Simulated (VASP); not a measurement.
These are LDA (Ceperley-Alder, Perdew-Zunger), VASP's LDA PAW potentials (set 64) (plane waves; VASP) values and carry that method's errors.

The input files of a VASP run:

INCAR:
```
NELM = 100   ! most electronic steps
NSW = 30
SYSTEM = HfS2
ENCUT = 520   ! plane-wave cut-off (eV)
LASPH = .True.   ! aspherical one-centre terms
PREC = Accurate
SIGMA = 0.05
EDIFFG = -0.01
IBRION = 2
LMAXMIX = 6   ! l cut-off of mixed one-centre charges
ISIF = 4   ! ions and shape, fixed volume
EDIFF = 1E-7   ! SCF stop (eV)
ISMEAR = 0   ! Gaussian
LREAL = .False.   ! projection in real space or not
ALGO = Normal   ! blocked Davidson
LCHARG = .False.
LWAVE = .False.
```

**POSCAR**
```
HfS2
1
    1.7419331573    -3.0171165333     0.0000000000
    1.7419331573     3.0171165333     0.0000000000
    0.0000000000     0.0000000000     5.5744998344
Hf S
1 2
Direct
  0.0000000000   0.0000000000   0.0000000000
  0.3333330000   0.6666670000   0.2533566430
  0.6666670000   0.3333330000   0.7466433570
```

File KPOINTS:
```
K-points
0
Gamma
  7 7 4
0 0 0
```

POTCAR, in this order: Hf_pv S (LDA.64 set). Program: vasp_std.

Output

**OSZICAR**
```
       N       E                     dE             d eps       ncg     rms          rms(c)
DAV:   1     0.943028742203E+02    0.94303E+02   -0.11435E+04   840   0.133E+03
DAV:   2    -0.211397922380E+02   -0.11544E+03   -0.11304E+03  1092   0.266E+02
DAV:   3    -0.262657269570E+02   -0.51259E+01   -0.51183E+01  1148   0.507E+01
DAV:   4    -0.263214576089E+02   -0.55731E-01   -0.55717E-01  1113   0.615E+00
DAV:   5    -0.263225674222E+02   -0.11098E-02   -0.11097E-02  1162   0.808E-01    0.621E+01
DAV:   6    -0.249206053844E+02    0.14020E+01   -0.43668E+00  1001   0.109E+01    0.430E+01
DAV:   7    -0.248464422468E+02    0.74163E-01   -0.16762E+00  1127   0.809E+00    0.366E+00
DAV:   8    -0.247862644771E+02    0.60178E-01   -0.27430E-01   994   0.346E+00    0.207E+00
DAV:   9    -0.247831523947E+02    0.31121E-02   -0.34982E-02  1155   0.117E+00    0.732E-01
DAV:  10    -0.247832218013E+02   -0.69407E-04   -0.25607E-03  1099   0.317E-01    0.356E-01
DAV:  11    -0.247832768221E+02   -0.55021E-04   -0.76606E-04  1092   0.169E-01    0.437E-01
DAV:  12    -0.247832059631E+02    0.70859E-04   -0.28439E-04  1120   0.102E-01    0.552E-02
DAV:  13    -0.247832067326E+02   -0.76950E-06   -0.13682E-05  1174   0.269E-02    0.790E-03
DAV:  14    -0.247832067223E+02    0.10315E-07   -0.36101E-07  1064   0.429E-03
   1 F= -.24783207E+02 E0= -.24783207E+02  d E =-.247832E+02
       N       E                     dE             d eps       ncg     rms          rms(c)
DAV:   1    -0.248239211893E+02   -0.40714E-01   -0.44084E+00   840   0.114E+01    0.322E+00
DAV:   2    -0.248338005874E+02   -0.98794E-02   -0.20705E-01  1064   0.292E+00    0.169E+00
DAV:   3    -0.248329200404E+02    0.88055E-03   -0.74317E-03  1086   0.568E-01    0.492E-01
DAV:   4    -0.248328696727E+02    0.50368E-04   -0.16146E-03  1057   0.223E-01    0.219E-01
DAV:   5    -0.248328681077E+02    0.15650E-05   -0.96329E-05  1099   0.615E-02    0.512E-02
DAV:   6    -0.248328595524E+02    0.85553E-05   -0.28748E-05  1078   0.321E-02    0.334E-02
DAV:   7    -0.248328595002E+02    0.52199E-07   -0.66734E-06  1162   0.140E-02    0.141E-02
DAV:   8    -0.248328593988E+02    0.10139E-06   -0.19666E-06  1008   0.771E-03    0.443E-03
DAV:   9    -0.248328593763E+02    0.22501E-07   -0.46687E-07  1022   0.399E-03
   2 F= -.24832859E+02 E0= -.24832859E+02  d E =-.496527E-01
       N       E                     dE             d eps       ncg     rms          rms(c)
DAV:   1    -0.248365009576E+02   -0.36416E-02   -0.12007E+00   840   0.592E+00    0.162E+00
DAV:   2    -0.248394814260E+02   -0.29805E-02   -0.58082E-02  1043   0.153E+00    0.867E-01
DAV:   3    -0.248392421189E+02    0.23931E-03   -0.17440E-03  1116   0.281E-01    0.281E-01
DAV:   4    -0.248392274366E+02    0.14682E-04   -0.38938E-04  1057   0.108E-01    0.110E-01
DAV:   5    -0.248392269209E+02    0.51569E-06   -0.20842E-05  1092   0.285E-02    0.259E-02
DAV:   6    -0.248392242489E+02    0.26721E-05   -0.10354E-05  1078   0.185E-02    0.172E-02
DAV:   7    -0.248392243058E+02   -0.56926E-07   -0.14910E-06  1148   0.677E-03    0.762E-03
DAV:   8    -0.248392242752E+02    0.30617E-07   -0.35506E-07   966   0.320E-03
   3 F= -.24839224E+02 E0= -.24839224E+02  d E =-.560176E-01
       N       E                     dE             d eps       ncg     rms          rms(c)
DAV:   1    -0.248552315439E+02   -0.16007E-01   -0.70048E-01   840   0.590E+00    0.889E-01
DAV:   2    -0.248453206412E+02    0.99109E-02   -0.43341E-02  1093   0.135E+00    0.381E-01
DAV:   3    -0.248440392559E+02    0.12814E-02   -0.28359E-03  1155   0.335E-01    0.183E-01
DAV:   4    -0.248436354297E+02    0.40383E-03   -0.54459E-04  1107   0.146E-01    0.106E-01
DAV:   5    -0.248435503328E+02    0.85097E-04   -0.14462E-04  1092   0.769E-02    0.455E-02
DAV:   6    -0.248435485721E+02    0.17607E-05   -0.14399E-05  1022   0.257E-02    0.192E-02
DAV:   7    -0.248435485436E+02    0.28443E-07   -0.19848E-06  1134   0.812E-03    0.719E-03
DAV:   8    -0.248435484705E+02    0.73131E-07   -0.17752E-07   706   0.275E-03
   4 F= -.24843548E+02 E0= -.24843548E+02  d E =-.432420E-02
       N       E                     dE             d eps       ncg     rms          rms(c)
DAV:   1    -0.248456710292E+02   -0.21225E-02   -0.10684E-01   854   0.231E+00    0.350E-01
DAV:   2    -0.248441670127E+02    0.15040E-02   -0.65949E-03  1078   0.525E-01    0.151E-01
DAV:   3    -0.248439727221E+02    0.19429E-03   -0.43227E-04  1148   0.131E-01    0.715E-02
DAV:   4    -0.248439111506E+02    0.61571E-04   -0.82308E-05  1078   0.567E-02    0.419E-02
DAV:   5    -0.248438980593E+02    0.13091E-04   -0.22256E-05  1092   0.302E-02    0.180E-02
DAV:   6    -0.248438977897E+02    0.26956E-06   -0.21920E-06  1008   0.100E-02    0.758E-03
DAV:   7    -0.248438977876E+02    0.21514E-08   -0.29796E-07   973   0.317E-03
   5 F= -.24843898E+02 E0= -.24843898E+02  d E =-.467351E-02
```

File OUTCAR:
```
------------------------ aborting loop because EDIFF is reached ----------------------------------------
  FORCE on cell =-STRESS in cart. coord.  units (eV):
  Direction    XX          YY          ZZ          XY          YZ          ZX
  --------------------------------------------------------------------------------------
  Total        0.9943231      0.9943229      0.9927447      0.0000000      0.0000000     -0.0000000
  in kB       27.1880855     27.1880811     27.1449277      0.0000000      0.0000000     -0.0000000
  external PRESSURE =      27.1736981 kB  Pullay stress =       0.0000000 kB
  volume of cell :       58.59
      direct lattice vectors                 reciprocal lattice vectors
     1.758217785 -3.045322286 -0.000000000     0.284378877 -0.164186235 -0.000000000
     1.758217785  3.045322286  0.000000000     0.284378877  0.164186235 -0.000000000
     0.000000000  0.000000000  5.471716001    -0.000000000 -0.000000000  0.182758023
  FREE ENERGIE OF THE ION-ELECTRON SYSTEM (eV)
  ---------------------------------------------------
  free  energy   TOTEN  =       -24.8438977876 eV

  energy  without entropy=      -24.8438977786  energy(sigma->0) =      -24.84389778

 reached required accuracy - stopping structural energy minimisation
```
(Selected blocks of OUTCAR.)

File CONTCAR:
```
HfS2
   1.00000000000000
     1.7582177846705480   -3.0453222862079241   -0.0000000000000000
     1.7582177846705480    3.0453222862079241    0.0000000000000000
     0.0000000000000000    0.0000000000000000    5.4717160012851824
  Hf              S
     1     2
Direct
     0.0000000000000000    0.0000000000000000    0.0000000000000000
     0.3333330000000032    0.6666669999999968    0.2654005838685521
     0.6666669999999968    0.3333330000000032    0.7345994161314408
```

The compound is HfS2 in the 1T layered structure. This cell is one point of a volume scan, at 0.94 of the reference volume. Symmetry was kept, so distortions that lower it aren't found.
